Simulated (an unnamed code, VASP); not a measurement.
## Cross-check of WS2 (2H-WS2 5 layers, 2H (AA')) between VASP and the unnamed code

Aim: how closely do two programs agree when they are given the same cell, functional and k mesh? The cell is taken from a series of runs on this material, whose earlier steps may have relaxed, scaled, displaced or heated it; both programs get it as it stands.

Program: the unnamed code. Level of theory: plane waves, with VASP 6.6.1 beside it; PBE with D3(BJ). Results are calculated unless marked as measured.

### 1. Starting point

The cell holds 15 atoms: 10 S and 5 W. Its edges and angles: a = 3.155 Å, b = 3.155 Å, c = 45.455 Å, α = 90.0°, β = 90.0°, γ = 120.0°. Vacuum lies along c.

Structure file:

```xyz
15
Lattice="3.1552 0.0000 0.0000 -1.5776 2.7325 0.0000 0.0000 0.0000 45.4546" Properties=species:S:1:pos:R:3
S     0.0000    1.8217    9.0000
S     0.0000    1.8217   12.1522
S     0.0000    0.0000   15.0808
S     0.0000    0.0000   18.2297
S     0.0000    1.8217   21.1529
S     0.0000    1.8217   24.3017
S     0.0000    0.0000   27.2249
S     0.0000    0.0000   30.3738
S     0.0000    1.8217   33.3024
S     0.0000    1.8217   36.4546
W     0.0000    0.0000   10.5770
W     0.0000    1.8217   16.6553
W     0.0000    0.0000   22.7273
W     0.0000    1.8217   28.7993
W     0.0000    0.0000   34.8775
```

### 2. VASP: single point, PBE with D3(BJ)

A single point takes one fixed geometry, so differences don't come from the geometry; what else differs is listed under the comparison.

Lines of VASP's logs that name or quote its potential files are left out.

INCAR reads:

```
SYSTEM = WS2
PREC = Accurate
ENCUT = 520
EDIFF = 1E-06
NELM = 120
ISMEAR = -1
SIGMA = 0.02585
LREAL = .FALSE.
ALGO = Normal
GGA = PE
IVDW = 12
NBANDS = 60
LASPH = .TRUE.
LORBIT = 11
LWAVE = .FALSE.
LCHARG = .FALSE.
ISIF = 2
LDIPOL = .TRUE.
IDIPOL = 3
DIPOL = 0.5 0.5 0.5
LVHAR = .TRUE.
GGA_COMPAT = .FALSE.
EFERMI = MIDGAP
NELMDL = -8
KPAR = 4
```

POSCAR reads:

```
WS2
1.0
    3.1552005062      0.0000000000      0.0000000000
   -1.5776002531      2.7324837924      0.0000000000
    0.0000000000      0.0000000000     45.4545830872
S W
10 5
Direct
    0.3333333333      0.6666666667      0.1979998361
    0.3333333333      0.6666666667      0.2673478177
    0.0000000000      0.0000000000      0.3317770894
    0.0000000000      0.0000000000      0.4010520711
    0.3333333333      0.6666666667      0.4653639263
    0.3333333333      0.6666666667      0.5346360737
    0.0000000000      0.0000000000      0.5989479289
    0.0000000000      0.0000000000      0.6682229106
    0.3333333333      0.6666666667      0.7326521823
    0.3333333333      0.6666666667      0.8020001639
    0.0000000000      0.0000000000      0.2326948848
    0.3333333333      0.6666666667      0.3664152594
    0.0000000000      0.0000000000      0.5000000000
    0.3333333333      0.6666666667      0.6335847406
    0.0000000000      0.0000000000      0.7673051152
```

KPOINTS reads:

```
Automatic mesh
0
Gamma
18 18 1
0 0 0
```

The projector-augmented-wave data sets are S and W (PBE family, release 64).

The run is started by

```console
> mpirun -np 4 vasp_std
```

Numbers of over 12 decimals in the logs are rounded to 6 here.

Log:

```text
[banner, memory and clock lines left out]
running    4 mpi-ranks, on    1 nodes
 distrk:  each k-point on    1 cores,    4 groups
 distr:  one band on    1 cores,    1 groups

 POSCAR found type information on POSCAR S W
 POSCAR found :  2 types and      15 ions
 LDA part: xc-table for (Slater+PW92), standard interpolation
 POSCAR, INCAR and KPOINTS ok, starting setup
 FFT: planning ... GRIDC
 FFT: planning ... GRID_SOFT
 FFT: planning ... GRID
 WAVECAR not read
 entering main loop
       N       E                     dE             d eps       ncg     rms          rms(c)
DAV:   1     0.585045458796E+03    0.58505E+03   -0.37894E+04  4448   0.127E+03
DAV:   2    -0.594491674663E+02   -0.64449E+03   -0.61721E+03  6048   0.279E+02
DAV:   3    -0.122643018785E+03   -0.63194E+02   -0.62215E+02  5288   0.872E+01
DAV:   4    -0.125324522699E+03   -0.26815E+01   -0.26646E+01  6440   0.181E+01
DAV:   5    -0.125398059773E+03   -0.73537E-01   -0.73365E-01  6240   0.309E+00
DAV:   6    -0.125401095537E+03   -0.30358E-02   -0.30337E-02  6628   0.606E-01
DAV:   7    -0.125401203391E+03   -0.10785E-03   -0.10781E-03  6520   0.101E-01
DAV:   8    -0.125401206945E+03   -0.35539E-05   -0.35524E-05  6072   0.165E-02    0.629E+01
DAV:   9    -0.119371188071E+03    0.60300E+01   -0.27189E+01  6312   0.167E+01    0.286E+01
DAV:  10    -0.118682517521E+03    0.68867E+00   -0.89727E+00  5564   0.113E+01    0.138E+01
DAV:  11    -0.118333994700E+03    0.34852E+00   -0.12109E+00  5692   0.446E+00    0.242E+00
DAV:  12    -0.118317302332E+03    0.16692E-01   -0.22936E-01  5780   0.166E+00    0.101E+00
DAV:  13    -0.118312183243E+03    0.51191E-02   -0.52609E-02  5984   0.889E-01    0.757E-01
DAV:  14    -0.118311287116E+03    0.89613E-03   -0.10008E-02  5736   0.381E-01    0.198E-01
[...]
DAV:  22    -0.118311398860E+03   -0.36522E-05   -0.19800E-06  4048   0.518E-03    0.916E-03
DAV:  23    -0.118311407850E+03   -0.89901E-05   -0.44113E-07  3380   0.220E-03    0.844E-03
DAV:  24    -0.118311421701E+03   -0.13850E-04   -0.21869E-07  3048   0.204E-03    0.168E-03
DAV:  25    -0.118311438093E+03   -0.16392E-04   -0.94131E-07  3356   0.204E-03    0.278E-03
DAV:  26    -0.118311439537E+03   -0.14441E-05   -0.65032E-08  2988   0.990E-04    0.228E-03
DAV:  27    -0.118311442196E+03   -0.26592E-05   -0.48086E-08  2876   0.602E-04    0.209E-03
DAV:  28    -0.118311445203E+03   -0.30070E-05   -0.10933E-07  3224   0.745E-04    0.739E-04
DAV:  29    -0.118311445973E+03   -0.76968E-06   -0.18542E-08  2624   0.461E-04
   1 F= -.12444028E+03 E0= -.12444028E+03  d E =-.551338E-10
```

OUTCAR, selected parts (step 2):

```text
ion  position               nearest neighbor table
   1  0.333  0.667  0.198-  11 2.41  11 2.41  11 2.41
   2  0.333  0.667  0.267-  11 2.41  11 2.41  11 2.41
   3  0.000  0.000  0.332-  12 2.41  12 2.41  12 2.41
   4  0.000  0.000  0.401-  12 2.41  12 2.41  12 2.41
   5  0.333  0.667  0.465-  13 2.41  13 2.41  13 2.41
   6  0.333  0.667  0.535-  13 2.41  13 2.41  13 2.41
   7  0.000  0.000  0.599-  14 2.41  14 2.41  14 2.41
   8  0.000  0.000  0.668-  14 2.41  14 2.41  14 2.41
   9  0.333  0.667  0.733-  15 2.41  15 2.41  15 2.41
  10  0.333  0.667  0.802-  15 2.41  15 2.41  15 2.41
  11  0.000  0.000  0.233-   2 2.41   2 2.41   2 2.41   1 2.41   1 2.41   1 2.41
  12  0.333  0.667  0.366-   4 2.41   4 2.41   4 2.41   3 2.41   3 2.41   3 2.41
  13  0.000  0.000  0.500-   5 2.41   6 2.41   5 2.41   6 2.41   5 2.41   6 2.41
  14  0.333  0.667  0.634-   7 2.41   7 2.41   7 2.41   8 2.41   8 2.41   8 2.41
  15  0.000  0.000  0.767-   9 2.41   9 2.41   9 2.41  10 2.41  10 2.41  10 2.41

  LATTYP: Found a hexagonal cell.
 ALAT       =     3.1552005062
 C/A-ratio  =    14.4062423285

 Subroutine GETGRP returns: Found 12 space group operations
 (whereof 12 operations were pure point group operations)

The static configuration has the point symmetry D_3h.

 Found     37 irreducible k-points:

   k-points           NKPTS =     37   k-points in BZ     NKDIM =     37   number of bands    NBANDS=     60

   dimension x,y,z NGX =    24 NGY =   24 NGZ =  350
   dimension x,y,z NGXF=    48 NGYF=   48 NGZF=  700

   ENCUT  =  520.0 eV  38.22 Ry    6.18 a.u.   5.87  5.87 84.52*2*pi/ulx,y,z

   NELECT =      90.0000    total number of electrons

 k-points in reciprocal lattice and weights: Automatic mesh
   0.00000000  0.00000000  0.00000000       0.003
   0.05555556  0.00000000  0.00000000       0.019
   0.11111111  0.00000000  0.00000000       0.019
   0.16666667  0.00000000  0.00000000       0.019
   0.22222222  0.00000000  0.00000000       0.019
   0.27777778  0.00000000  0.00000000       0.019
   0.33333333  0.00000000  0.00000000       0.019
   0.38888889  0.00000000  0.00000000       0.019
   0.44444444  0.00000000  0.00000000       0.019
[...]
0.33333333  0.27777778  0.00000000       0.037
   0.33333333  0.33333333  0.00000000       0.006

 dipolmoment           0.000000      0.000000     -0.000000 electrons x Angstroem

 average (electrostatic) potential at core
       1 -89.3759       2 -89.3958       3 -89.4030       4 -89.4032       5 -89.4033
       6 -89.4033       7 -89.4032       8 -89.4030       9 -89.3958      10 -89.3759
      11 -43.6006      12 -43.6013      13 -43.6014      14 -43.6013      15 -43.6006

 E-fermi :   3.1789

 k-point     1 :       0.0000    0.0000    0.0000
  band No.  band energies     occupation
    ...
     41       1.5865      2.00000
     42       1.9957      2.00000
     43       2.3299      2.00000
     44       2.5598      2.00000
     45       2.6917      2.00000
     46       5.0007      0.00000
     47       5.0007      0.00000
     48       5.0016      0.00000
     49       5.0017      0.00000
     50       5.0092      0.00000
    ...

 k-point     2 :       0.0556    0.0000    0.0000
  band No.  band energies     occupation
    ...
     41       1.5910      2.00000
     42       1.9770      2.00000
     43       2.2773      2.00000
     44       2.4776      2.00000
     45       2.5890      2.00000
     46       4.9641      0.00000
     47       4.9686      0.00000
     48       4.9772      0.00000
     49       4.9851      0.00000
     50       4.9860      0.00000
    ...

 k-point     3 :       0.1111    0.0000    0.0000
  band No.  band energies     occupation
    ...
     41       1.5800      2.00000
     42       1.8805      2.00000
     43       2.0953      2.00000
     44       2.2248      2.00000
     45       2.2897      2.00000
     46       4.6881      0.00000
     47       4.7165      0.00000
     48       4.7719      0.00000
     49       4.8306      0.00000
     50       4.8509      0.00000
    ...

 Edisp (eV)   -6.12884

  Total      -1.22222    -1.22222    -1.05438     0.00000     0.00000     0.00000
  in kB      -4.99688    -4.99688    -4.31069     0.00000     0.00000     0.00000
  external pressure =       -4.77 kB  Pullay stress =        0.00 kB

  energy-cutoff  :      520.00
  volume of cell :      391.89
      direct lattice vectors                 reciprocal lattice vectors
     3.155200506  0.000000000  0.000000000     0.316937069  0.182983702  0.000000000
    -1.577600253  2.732483792  0.000000000     0.000000000  0.365967404  0.000000000
     0.000000000  0.000000000 45.454583087     0.000000000  0.000000000  0.021999982

 POSITION                                       TOTAL-FORCE (eV/Angst)
 -----------------------------------------------------------------------------------
     -0.00000      1.82166      9.00000        -0.000000     -0.000000      0.058132
     -0.00000      1.82166     12.15218         0.000000      0.000000     -0.056607
      0.00000      0.00000     15.08079         0.000000      0.000000      0.056080
      0.00000      0.00000     18.22965        -0.000000      0.000000     -0.055776
     -0.00000      1.82166     21.15292         0.000000      0.000000      0.055978
     -0.00000      1.82166     24.30166         0.000000      0.000000     -0.055978
      0.00000      0.00000     27.22493        -0.000000     -0.000000      0.055776
      0.00000      0.00000     30.37379        -0.000000      0.000000     -0.056080
     -0.00000      1.82166     33.30240         0.000000      0.000000      0.056607
     -0.00000      1.82166     36.45458        -0.000000     -0.000000     -0.058132
      0.00000      0.00000     10.57705        -0.000000      0.000000     -0.001006
     -0.00000      1.82166     16.65525        -0.000000      0.000000     -0.000080
      0.00000      0.00000     22.72729        -0.000000     -0.000000     -0.000000
     -0.00000      1.82166     28.79933        -0.000000      0.000000      0.000080
      0.00000      0.00000     34.87753        -0.000000      0.000000      0.001006
 -----------------------------------------------------------------------------------
    total drift:                                0.000000     -0.000000     -0.000000

  FREE ENERGIE OF THE ION-ELECTRON SYSTEM (eV)
  ---------------------------------------------------
  free  energy   TOTEN  =      -124.4402829721 eV

  energy  without entropy=     -124.4402829720  energy(sigma->0) =     -124.44028297

 vacuum level on the upper side and lower side of the slab         7.760         7.760

 total charge
# of ion       s       p       d       tot
------------------------------------------
    1        1.359   2.362   0.000   3.721
    2        1.361   2.362   0.000   3.723
    3        1.361   2.362   0.000   3.723
    4        1.361   2.362   0.000   3.723
    5        1.361   2.362   0.000   3.723
    6        1.361   2.362   0.000   3.723
    7        1.361   2.362   0.000   3.723
    8        1.361   2.362   0.000   3.723
    9        1.361   2.362   0.000   3.723
   10        1.359   2.362   0.000   3.721
   11        0.567   0.717   4.256   5.540
   12        0.568   0.717   4.260   5.545
   13        0.568   0.717   4.260   5.545
   14        0.568   0.717   4.260   5.545
   15        0.567   0.717   4.256   5.540
--------------------------------------------------
tot         16.445  27.207  21.291  64.944

[... 3 further parts left out ...]
```

This run has no spin polarisation, so a moment on W, if there is one, isn't seen. The gap is read on the k-mesh alone, so it is an upper bound where the band edges lie off the mesh. The data set W keeps the semicore shell frozen, which is cheaper and a little less accurate.

(Part 1 of 2 ends here.)

[Lines on the potential files, build, host, timing and source positions are cut from VASP's logs without a mark.]

[Logs are printed without paths, hosts, clocks, repeated set-up lines and the standing remarks that a program may print on its own settings, such as how far it seeks lower states.]

[Hosts, paths, dates, database ids (printed as entryN), source tags and the programs' standing remarks are cut or masked in the printed files.]

[VASP runs that did not converge can be left out without a line of their own.]
